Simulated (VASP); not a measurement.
# LaS (Fm-3m) in VASP: electric field gradients with r2SCAN

Aim: the electric field gradients of LaS with r2SCAN.

All numbers are computed with VASP 6.6.1; they aren't measurements. Logs are shortened: lines on timing, memory, paths and dates and some standing lists are left out, and cuts for length are marked.

### Step 1. The cell of the first run

Symmetry: Fm-3m, No. 225, cubic system. The conventional cell has a = 4.962 Å, b = 4.962 Å, c = 4.962 Å, α = 90.00°, β = 90.00°, γ = 90.00°. Within 3.3 Å of La (site symmetry m-3m) lie 6 S at 2.48 Å. Within 3.3 Å of S (site symmetry m-3m) lie 6 La at 2.48 Å.

### Step 2. Electric field gradients, r2SCAN (15.27 Å³/atom)

POSCAR

```
LaS
1.0
    0.0000000000      2.4810395300      2.4810395300
    2.4810395300      0.0000000000      2.4810395300
    2.4810395300      2.4810395300      0.0000000000
La S
1 1
Direct
    0.0000000000      0.0000000000      0.0000000000
    0.5000000000      0.5000000000      0.5000000000
```

INCAR.step1

```
SYSTEM = LaS
PREC     = Accurate       ! precision mode
ENCUT    = 520            ! plane-wave cutoff, eV
ISMEAR   = -1             ! smearing method
SIGMA    = 0.05           ! smearing width, eV
LREAL    = .FALSE.        ! projectors in reciprocal space
LASPH    = .TRUE.         ! aspherical terms in the spheres
NELM     = 100            ! most SCF steps
NBANDS   = 16             ! bands
GGA      = PE             ! functional
ALGO     = Normal         ! electronic algorithm
EDIFF    = 1E-4           ! SCF threshold, eV
LWAVE    = .TRUE.         ! write WAVECAR
LCHARG   = .FALSE.        ! write CHGCAR
```

INCAR.step2

```
SYSTEM = LaS
PREC     = Accurate       ! precision mode
ENCUT    = 520            ! plane-wave cutoff, eV
EDIFF    = 1E-8           ! SCF threshold, eV
ISMEAR   = -1             ! smearing method
SIGMA    = 0.05           ! smearing width, eV
LREAL    = .FALSE.        ! projectors in reciprocal space
LASPH    = .TRUE.         ! aspherical terms in the spheres
NELM     = 100            ! most SCF steps
ALGO     = Normal         ! electronic algorithm
ISIF     = 2              ! what is computed and relaxed
LWAVE    = .FALSE.        ! write WAVECAR
LCHARG   = .FALSE.        ! write CHGCAR
METAGGA  = R2SCAN         ! meta-GGA
LMIXTAU  = .TRUE.       
LEFG     = .TRUE.       
NBANDS   = 16             ! bands
ISTART   = 1
```

KPOINTS

```
Automatic mesh
0
G
  11 11 11
  0 0 0
```

Potentials or basis: VASP PAW PBE potentials, release 64 (La, S).

Launch:

```bash
> cat potpaw_PBE.64/La/POTCAR potpaw_PBE.64/S/POTCAR > POTCAR
> cp INCAR.step1 INCAR
> mpirun -np 1 vasp_std > vasp.out
> cp INCAR.step2 INCAR
> mpirun -np 1 vasp_std > vasp.out
```

OUTCAR:

```text
SYSTEM = LaS
   PREC = Accurate
   ENCUT = 520
   EDIFF = 1E-8
   ISMEAR = -1
   LREAL = .FALSE.
   LASPH = .TRUE.
   NELM = 100
   ISIF = 2
   METAGGA = R2SCAN
   ISTART = 1

 ion  position               nearest neighbor table
   1  0.000  0.000  0.000-   2 2.48   2 2.48   2 2.48   2 2.48   2 2.48   2 2.48
   2  0.500  0.500  0.500-   1 2.48   1 2.48   1 2.48   1 2.48   1 2.48   1 2.48

  LATTYP: Found a face centered cubic cell.
 ALAT       =     4.9620790600

  Lattice vectors:

 A1 = (   0.0000000000,   2.4810395300,   2.4810395300)
 A2 = (   2.4810395300,   0.0000000000,   2.4810395300)
 A3 = (   2.4810395300,   2.4810395300,   0.0000000000)

Analysis of symmetry for initial positions (statically):
=====================================================================
 Subroutine PRICEL returns:
 Original cell was already a primitive cell.

 Routine SETGRP: Setting up the symmetry group for a
 face centered cubic supercell.

 Subroutine GETGRP returns: Found 48 space group operations
 (whereof 48 operations were pure point group operations)
 out of a pool of 48 trial point group operations.

The static configuration has the point symmetry O_h .

Analysis of symmetry for dynamics (positions and initial velocities):
=====================================================================
 Subroutine PRICEL returns:
 Original cell was already a primitive cell.

 Routine SETGRP: Setting up the symmetry group for a
 face centered cubic supercell.

 Subroutine GETGRP returns: Found 48 space group operations
 (whereof 48 operations were pure point group operations)
 out of a pool of 48 trial point group operations.

The dynamic configuration has the point symmetry O_h .

 Subroutine INISYM returns: Found 48 space group operations
 (whereof 48 operations are pure point group operations),
 and found     1 'primitive' translations

----------------------------------------------------------------------------------------

                                     Primitive cell

  volume of cell :      30.5444

  direct lattice vectors                    reciprocal lattice vectors
     0.000000000  2.481039530  2.481039530    -0.201528429  0.201528429  0.201528429
[... 123 lines left out ...]

 number of electron      17.0000001 magnetization

 Free energy of the ion-electron system (eV)
  ---------------------------------------------------
  ext. energy  EPLUGINS =         0.00000000
  ---------------------------------------------------
  free energy    TOTEN  =       -37.39848495 eV

  energy without entropy =      -37.39221394  energy(sigma->0) =      -37.39534944

 E-fermi :  14.6745     XC(G=0): -13.2401

 val. band max:       14.6011343676   @ k =  -0.0909   0.0909   0.0000
 cond. band min:      14.6836055096   @ k =   0.4545   0.1818   0.0000
 fundamental gap:      0.0824711420
 Fermi energy:        14.6744563727

 k-point     1 :       0.0000    0.0000    0.0000
  band No.  band energies     occupation
      1     -18.2947      2.00000
      2      -0.5955      2.00000
      3      -0.5955      2.00000
      4      -0.5955      2.00000
      5       0.4606      2.00000
      6      11.6952      2.00000
[... 433 lines left out ...]
      3      -1.5530      2.00000
      4      -0.5482      2.00000
      5       3.8675      2.00000
      6       8.8060      2.00000
[... 8 lines left out ...]
     15      20.1400      0.00000
     16      20.5753      0.00000

 [... further k-points ...]

------------------------ aborting loop because EDIFF is reached ----------------------------------------

  FORCE on cell =-STRESS in cart. coord.  units (eV):
  Direction    XX          YY          ZZ          XY          YZ          ZX
  --------------------------------------------------------------------------------------
  -------------------------------------------------------------------------------------
  Total       24.3911808     24.3911808     24.3911808     -0.0000000     -0.0000000      0.0000000
  in kB     1279.4177195   1279.4177195   1279.4177195     -0.0000000     -0.0000000      0.0000000
  external PRESSURE =    1279.4177195 kB  Pullay stress =       0.0000000 kB

 VOLUME and BASIS-vectors are now :
 -----------------------------------------------------------------------------
  energy-cutoff  :      520.00
  volume of cell :       30.54
      direct lattice vectors                 reciprocal lattice vectors
     0.000000000  2.481039530  2.481039530    -0.201528429  0.201528429  0.201528429
     2.481039530  0.000000000  2.481039530     0.201528429 -0.201528429  0.201528429
     2.481039530  2.481039530  0.000000000     0.201528429  0.201528429 -0.201528429

 POSITION                                       TOTAL-FORCE (eV/Angst)
 -----------------------------------------------------------------------------------
      0.00000      0.00000      0.00000         0.000000      0.000000     -0.000000
      2.48104      2.48104      2.48104        -0.000000     -0.000000      0.000000
 -----------------------------------------------------------------------------------
    total drift:                                0.000000     -0.000000     -0.000000

  FREE ENERGIE OF THE ION-ELECTRON SYSTEM (eV)
  ---------------------------------------------------
  free  energy   TOTEN  =       -37.3984849453 eV

  energy  without entropy=      -37.3922139368  energy(sigma->0) =      -37.39534944

 Electric field gradients (V/A^2)
---------------------------------------------------------------------
 ion       V_xx      V_yy      V_zz      V_xy      V_xz      V_yz
---------------------------------------------------------------------
   1      -0.000    -0.000    -0.000    -0.000    -0.000    -0.000
   2      -0.000    -0.000     0.000     0.000     0.000     0.000
---------------------------------------------------------------------

 Electric field gradients after diagonalization (V/A^2)
 (convention: |V_zz| > |V_xx| > |V_yy|)
----------------------------------------------------------------------
 ion       V_xx      V_yy      V_zz     asymmetry (V_yy - V_xx)/ V_zz
----------------------------------------------------------------------
   1       0.000     0.000    -0.000       0.000
   2      -0.000    -0.000     0.001       0.000
----------------------------------------------------------------------

           NMR quadrupolar parameters

 Cq : quadrupolar parameter    Cq=e*Q*V_zz/h
 eta: asymmetry parameters     (V_yy - V_xx)/ V_zz
 Q  : nuclear electric quadrupole moment in mb (millibarn)
----------------------------------------------------------------------
 ion       Cq(MHz)       eta       Q (mb)
----------------------------------------------------------------------
   1      -0.000       0.000       1.000
   2       0.000       0.000       1.000
----------------------------------------------------------------------
```

OUTCAR.step1:

```text
SYSTEM = LaS
   PREC = Accurate
   ENCUT = 520
   ISMEAR = -1
   LREAL = .FALSE.
   LASPH = .TRUE.
[... 677 lines left out ...]
      0.00000      0.00000      0.00000         0.000000      0.000000      0.000000
      2.48104      2.48104      2.48104         0.000000      0.000000     -0.000000
 -----------------------------------------------------------------------------------
    total drift:                                0.000000      0.000000      0.000000

  FREE ENERGIE OF THE ION-ELECTRON SYSTEM (eV)
  ---------------------------------------------------
  free  energy   TOTEN  =        -8.3539273594 eV

  energy  without entropy=       -8.3470566305  energy(sigma->0) =       -8.35049199
```

Wall time 2.2 min (1 thread of Intel Xeon Platinum 8488C (Sapphire Rapids), shared host); peak memory 0.2 GiB.

What came out:

```yaml
Free_energy: -37.3985 eV
Pressure: 127.9 GPa
Band_gap_on_the_k_mesh: zero (an odd number of electrons rules out a gap without spin polarisation)
Largest_electric_field_gradient_by_atom: under 0.05 V/Å² on every atom
```

Caveat: the cell stands under pressure; the PAW data sets were made with another functional, which shifts forces and pressure a little; spin-orbit coupling is left out, which moves the levels of the heavy elements.

The gap in the log of VASP goes by the Fermi energy; the results here count the filled bands.